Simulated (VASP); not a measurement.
# B16CN16O in VASP: notebook

Runs on B16CN16O. Level: PBE+D3(BJ). Tasks: single point.

All numbers are computed with VASP 6.6.1; they aren't measurements. Logs are shortened: lines on timing, memory, paths and dates and some standing lists are left out, and cuts for length are marked.

### Step 1. The structure

The cell holds a slab with vacuum, 34 atoms: a = 10.040 Å, b = 10.040 Å, c = 13.000 Å, α = 90.00°, β = 90.00°, γ = 120.00°.

The cell was built by a generator and needn't be a form met in nature.

### Step 2. Single point, PBE+D3(BJ)

INCAR

```
  ALGO = Normal
  EDIFF = 1E-7
  ENCUT = 520
  GGA = PE
  ISIF = 2
  ISMEAR = -1
  IVDW = 12
  LASPH = T
  LCHARG = T
  LELF = T
  LREAL = Auto
  LVHAR = T
  LWAVE = F
  NBANDS = 92
  NELM = 100
  PREC = Accurate
  SIGMA = 0.05
```

KPOINTS

```
k-points
0
Gamma
  1 1 1
```

POSCAR

```
B16CN16O
1.0
   10.0400000000      0.0000000000      0.0000000000
   -5.0200000000      8.6948950000      0.0000000000
    0.0000000000      0.0000000000     13.0000000000
B N C O
16 16 1 1
Direct
   -0.0018888314      0.0016140985      0.0719818711
   -0.0018686005      0.2516241278      0.0718875183
   -0.0019192647      0.5016125721      0.0712107354
   -0.0018811452      0.7516364016      0.0714388558
    0.2481089980      0.0016379370      0.0714336873
    0.2481246174      0.2516394237      0.0719039900
    0.2482107245      0.5016235855      0.0711417976
    0.2481388925      0.7516571669      0.0702072651
    0.4981176048      0.0016415859      0.0715719871
    0.4981061083      0.2516451363      0.0719933658
    0.4980994908      0.5016437472      0.0717756043
    0.4980919556      0.7515377315      0.0714445297
    0.7480928741      0.0015902408      0.0720726721
    0.7480965872      0.2516221508      0.0720263775
    0.7480990195      0.5016381787      0.0719731635
    0.7480947665      0.7516172023      0.0720513027
    0.1647835127      0.0849520542      0.0718606317
    0.1647878737      0.3349755878      0.0717270503
    0.1647803926      0.5849729427      0.0704526766
    0.1648077265      0.8349463499      0.0706993194
    0.4147773800      0.0849535901      0.0717556899
    0.4147779133      0.3349582959      0.0719245986
    0.4147787159      0.5849474548      0.0710998727
    0.4147426435      0.8349425455      0.0709066411
    0.6647648190      0.0849525283      0.0720434114
    0.6647812014      0.3349628079      0.0720597481
    0.6647822162      0.5849576822      0.0720030068
    0.6647546454      0.8349401177      0.0720003862
    0.9147741664      0.0849554331      0.0720886648
    0.9147844080      0.3349703671      0.0718339046
    0.9147991081      0.5849586157      0.0716121131
    0.9147914682      0.8349479015      0.0719372478
    0.2637597919      0.6800699151      0.3149205721
    0.1831934198      0.7244895236      0.3360373413
```

Potentials or basis: VASP PAW PBE potentials, release 64 (B, N, C, O).

Started as:

```
> cat potpaw_PBE.64/B/POTCAR potpaw_PBE.64/N/POTCAR potpaw_PBE.64/C/POTCAR potpaw_PBE.64/O/POTCAR > POTCAR
> mpirun -np 1 vasp_gam > vasp.out
```

OUTCAR:

```text
EDIFF = 1E-7
   ENCUT = 520
   GGA = PE
   ISIF = 2
   ISMEAR = -1
   IVDW = 12
   LASPH = T
   LREAL = Auto
   NELM = 100
   PREC = Accurate
 IVDW          = 12

 ion  position               nearest neighbor table
   1  0.998  0.002  0.072-  32 1.45  17 1.45  29 1.45
   2  0.998  0.252  0.072-  18 1.45  29 1.45  30 1.45
   3  0.998  0.502  0.071-  31 1.45  30 1.45  19 1.45
   4  0.998  0.752  0.071-  32 1.45  31 1.45  20 1.45
   5  0.248  0.002  0.071-  17 1.45  21 1.45  20 1.45
   6  0.248  0.252  0.072-  22 1.45  18 1.45  17 1.45
[... 24 lines left out ...]
  31  0.915  0.585  0.072-   3 1.45   4 1.45  15 1.45
  32  0.915  0.835  0.072-   4 1.45   1 1.45  16 1.45
  33  0.264  0.680  0.315-  34 1.14
  34  0.183  0.724  0.336-  33 1.14

  LATTYP: Found a hexagonal cell.
 ALAT       =    10.0400000000
 C/A-ratio  =     1.2948207171

  Lattice vectors:

 A1 = (  10.0400000000,   0.0000000000,   0.0000000000)
 A2 = (  -5.0200000000,   8.6948950000,   0.0000000000)
 A3 = (   0.0000000000,   0.0000000000,  13.0000000000)

Analysis of symmetry for initial positions (statically):
=====================================================================
 Subroutine PRICEL returns:
 Original cell was already a primitive cell.

 Routine SETGRP: Setting up the symmetry group for a
 hexagonal supercell.

 Subroutine GETGRP returns: Found  1 space group operations
 (whereof  1 operations were pure point group operations)
 out of a pool of 24 trial point group operations.

The static configuration has the point symmetry C_1 .

Analysis of symmetry for dynamics (positions and initial velocities):
=====================================================================
 Subroutine PRICEL returns:
 Original cell was already a primitive cell.

 Routine SETGRP: Setting up the symmetry group for a
 hexagonal supercell.

 Subroutine GETGRP returns: Found  1 space group operations
 (whereof  1 operations were pure point group operations)
 out of a pool of 24 trial point group operations.

The dynamic configuration has the point symmetry C_1 .

 Subroutine INISYM returns: Found  1 space group operations
 (whereof  1 operations are pure point group operations),
 and found     1 'primitive' translations

----------------------------------------------------------------------------------------

                                     Primitive cell

  volume of cell :    1134.8577

  direct lattice vectors                    reciprocal lattice vectors
    10.040000000  0.000000000  0.000000000     0.099601594  0.057505007  0.000000000
    -5.020000000  8.694895000  0.000000000     0.000000000  0.115010014  0.000000000
     0.000000000  0.000000000 13.000000000     0.000000000  0.000000000  0.076923077

  length of vectors
    10.040000000 10.039999953 13.000000000     0.115010014  0.115010014  0.076923077

  position of ions in fractional coordinates (direct lattice)
     0.998111169  0.001614098  0.071981871
     0.998131399  0.251624128  0.071887518
     0.998080735  0.501612572  0.071210735
     0.998118855  0.751636402  0.071438856
     0.248108998  0.001637937  0.071433687
     0.248124617  0.251639424  0.071903990
[... 26 lines left out ...]
     0.263759792  0.680069915  0.314920572
     0.183193420  0.724489524  0.336037341

  ion indices of the primitive-cell ions
   primitive index   ion index
                 1           1
                 2           2
                 3           3
                 4           4
                 5           5
                 6           6
[... 26 lines left out ...]
                33          33
                34          34

----------------------------------------------------------------------------------------

 KPOINTS: k-points

Automatic generation of k-mesh.
 Grid dimensions read from file:
 generate k-points for:    1    1    1

 Generating k-lattice:

  Cartesian coordinates                     Fractional coordinates (reciprocal lattice)
     0.099601594  0.057505007  0.000000000     1.000000000  0.000000000  0.000000000
     0.000000000  0.115010014  0.000000000     0.000000000  1.000000000  0.000000000
     0.000000000  0.000000000  0.076923077     0.000000000  0.000000000  1.000000000

  Length of vectors
     0.115010014  0.115010014  0.076923077

  Shift w.r.t. Gamma in fractional coordinates (k-lattice)
     0.000000000  0.000000000  0.000000000

 Subroutine IBZKPT returns following result:
 ===========================================

 Found      1 irreducible k-points:

 Following reciprocal coordinates:
            Coordinates               Weight
  0.000000  0.000000  0.000000      1.000000
   k-points           NKPTS =      1   k-points in BZ     NKDIM =      1   number of bands    NBANDS=     92
   number of dos      NEDOS =    301   number of ions     NIONS =     34
   total plane-waves  NPLWV = 627200
   dimension x,y,z NGX =    80 NGY =   80 NGZ =   98
   dimension x,y,z NGXF=   160 NGYF=  160 NGZF=  196
   ions per type =              16  16   1   1
   NGX,Y,Z   is equivalent  to a cutoff of  13.25, 13.25, 12.53 a.u.
   NGXF,Y,Z  is equivalent  to a cutoff of  26.49, 26.49, 25.06 a.u.
 SYSTEM =  unknown system
   PREC   = accura    normal or accurate (medium, high low for compatibility)
   ISTART =      0    job   : 0-new  1-cont  2-samecut
   ICHARG =      2    charge: 1-file 2-atom 10-const
   ISPIN  =      1    spin polarized calculation?
   LNONCOLLINEAR =      F non collinear calculations
   LSORBIT =      F    spin-orbit coupling
   LASPH  =      T    aspherical Exc in radial PAW
   ENCUT  =  520.0 eV  38.22 Ry    6.18 a.u.  18.67 18.67 24.17*2*pi/ulx,y,z
   NELM   =    100;   NELMIN=  2; NELMDL= -5     # of ELM steps
   EDIFF  = 0.1E-06   stopping-criterion for ELM
   LREAL  =      T    real-space projection
   EDIFFG = 0.1E-05   stopping-criterion for IOM
   NSW    =      0    number of steps for IOM
   IBRION =     -1    ionic relax: 0-MD 1-quasi-New 2-CG
   NFREE  =      0    steps in history (QN), initial steepest desc. (CG)
   ISIF   =      2    stress and relaxation
   ISYM   =      2    0-nonsym 1-usesym 2-fastsym
   POTIM  = 0.5000    time-step for ionic-motion
   TEBEG  =    0.0;   TEEND  =   0.0 temperature during run
   PSTRESS=    0.0 pullay stress
   NELECT =     138.0000    total number of electrons
   NUPDOWN=      -1.0000    fix difference up-down
   EMIN   =  10.00;   EMAX   =-10.00  energy-range for DOS
   EFERMI =   0.00;   METHOD = LEGACY
   ISMEAR =    -1;   SIGMA  =   0.05  broadening in eV -4-tet -1-fermi 0-gaus
   EFERMI_NEDOS =   21; number of points for ismear=-14 and -15
   IALGO  =     38    algorithm
   IMIX   =      4    mixing-type and parameters
     AMIX     =   0.40;   BMIX     =  1.00
     AMIX_MAG =   1.60;   BMIX_MAG =  1.00
  volume/ion in A,a.u.               =      33.38       225.25
  Fermi-wavevector in a.u.,A,eV,Ry     =   0.811062  1.532685  8.950206  0.657822
  Thomas-Fermi vector in A             =   1.920352
   LORBIT       =      0    0 simple, 1 ext, 2 COOP (PROOUT), +10 PAW based schemes
   GGA     = PE    functional components
   LHFCALC =     F    Hartree Fock is set to
   AEXX    =    0.0000 exact exchange contribution
   IVDW    =    12    specifies the selected vdW correction
   LEPSILON=     F    determine dielectric tensor
   LRPA    =     F    only Hartree local field effects (RPA)
 non-spin polarized calculation
  energy-cutoff  :      520.00
  volume of cell :     1134.86
 maximum number of plane-waves:     15280
 NGX is ok and might be reduce to    80
   NGX = 37   NGY = 37   NGZ = 49

 number of electron     137.9999983 magnetization

 Free energy of the ion-electron system (eV)
  ---------------------------------------------------
  ext. energy  EPLUGINS =         0.00000000
  ---------------------------------------------------
  free energy    TOTEN  =      -296.12021507 eV

  energy without entropy =     -296.12021507  energy(sigma->0) =     -296.12021507

 E-fermi :  -3.1716     XC(G=0):  -3.5334

 val. band max:       -4.5218508088   @ k =   0.0000   0.0000   0.0000
 cond. band min:       0.1370562926   @ k =   0.0000   0.0000   0.0000
 fundamental gap:      4.6589071015
 Fermi energy:        -3.1716084518

 k-point     1 :       0.0000    0.0000    0.0000
  band No.  band energies     occupation
      1     -27.1239      2.00000
      2     -21.2492      2.00000
      3     -20.1107      2.00000
      4     -20.1074      2.00000
      5     -20.1022      2.00000
      6     -20.1003      2.00000
[... 73 lines left out ...]
     80       2.1003      0.00000
     81       2.1008      0.00000
 [bands above 81 left out]

------------------------ aborting loop because EDIFF is reached ----------------------------------------

 Edisp (eV)   -2.61509

 E8    (eV) :    -0.8285

  FORCE on cell =-STRESS in cart. coord.  units (eV):
  Direction    XX          YY          ZZ          XY          YZ          ZX
  --------------------------------------------------------------------------------------
  -------------------------------------------------------------------------------------
  Total      -0.25054    -1.04735    -0.35474    -0.35375     0.08872    -0.23332
  in kB      -0.35371    -1.47863    -0.50082    -0.49943     0.12525    -0.32940
  external pressure =       -0.78 kB  Pullay stress =        0.00 kB

 VOLUME and BASIS-vectors are now :
 -----------------------------------------------------------------------------
  energy-cutoff  :      520.00
  volume of cell :     1134.86
      direct lattice vectors                 reciprocal lattice vectors
    10.040000000  0.000000000  0.000000000     0.099601594  0.057505007  0.000000000
    -5.020000000  8.694895000  0.000000000     0.000000000  0.115010014  0.000000000
     0.000000000  0.000000000 13.000000000     0.000000000  0.000000000  0.076923077

 POSITION                                       TOTAL-FORCE (eV/Angst)
 -----------------------------------------------------------------------------------
     10.01293      0.01403      0.93576         0.002887     -0.001705     -0.001416
      8.75809      2.18785      0.93454         0.003077     -0.000815     -0.000880
      7.50264      4.36147      0.92574        -0.003434     -0.002920     -0.003021
      6.24790      6.53540      0.92871         0.000468      0.000010     -0.001744
      2.48279      0.01424      0.92864         0.001069     -0.001539      0.001347
      1.22794      2.18798      0.93475         0.002769     -0.002283      0.000077
[... 26 lines left out ...]
     -0.76580      5.91314      4.09397         0.883117     -0.331446     -0.241167
     -1.79768      6.29936      4.36849        -0.884474      0.329309      0.234637
 -----------------------------------------------------------------------------------
    total drift:                                0.041693     -0.024902     -0.010154

  FREE ENERGIE OF THE ION-ELECTRON SYSTEM (eV)
  ---------------------------------------------------
  free  energy   TOTEN  =      -298.7353009142 eV

  energy  without entropy=     -298.7353009142  energy(sigma->0) =     -298.73530091
```

Run time: 8 min. Hardware: 1 thread of AMD EPYC 7R13 (Zen 3), shared host; peak memory 1.1 GiB.

Results:

- Free energy: -298.7353 eV
- Largest force: 0.974 eV/Å
- Band gap on the k mesh: 4.66 eV, direct
- Dispersion energy per atom: -0.077 eV

Forces in eV/Å, atoms in the order of the input:
```
B    0.003 -0.002 -0.001
B    0.003 -0.001 -0.001
B   -0.003 -0.003 -0.003
B    0.000  0.000 -0.002
B    0.001 -0.002  0.001
B    0.003 -0.002  0.000
B    0.001  0.001  0.003
B   -0.009  0.003 -0.002
B    0.001  0.003 -0.002
B   -0.001  0.002  0.000
B    0.003 -0.002  0.000
B    0.002 -0.003  0.002
B    0.003 -0.001  0.000
B    0.000  0.001  0.001
B   -0.002 -0.001  0.001
B    0.006 -0.002  0.000
N   -0.002  0.002  0.000
N   -0.002  0.001  0.000
N    0.001  0.000  0.004
N    0.001 -0.001  0.006
N    0.001 -0.002 -0.001
N   -0.001  0.000  0.000
N   -0.002  0.002 -0.001
N    0.003  0.001  0.005
N   -0.001 -0.001 -0.001
N    0.001  0.000  0.000
N   -0.001  0.001 -0.001
N   -0.003  0.002 -0.001
N   -0.002  0.001  0.001
N    0.000  0.001  0.000
N    0.003  0.002  0.002
N   -0.004  0.001  0.000
C    0.883 -0.331 -0.241
O   -0.884  0.329  0.235
```

Caveat: the standard files for N, O and F lose accuracy on very short bonds. Expect the measured gap to be larger: semilocal functionals such as PBE lack the derivative discontinuity.

(Continued in part 2 of 2.)
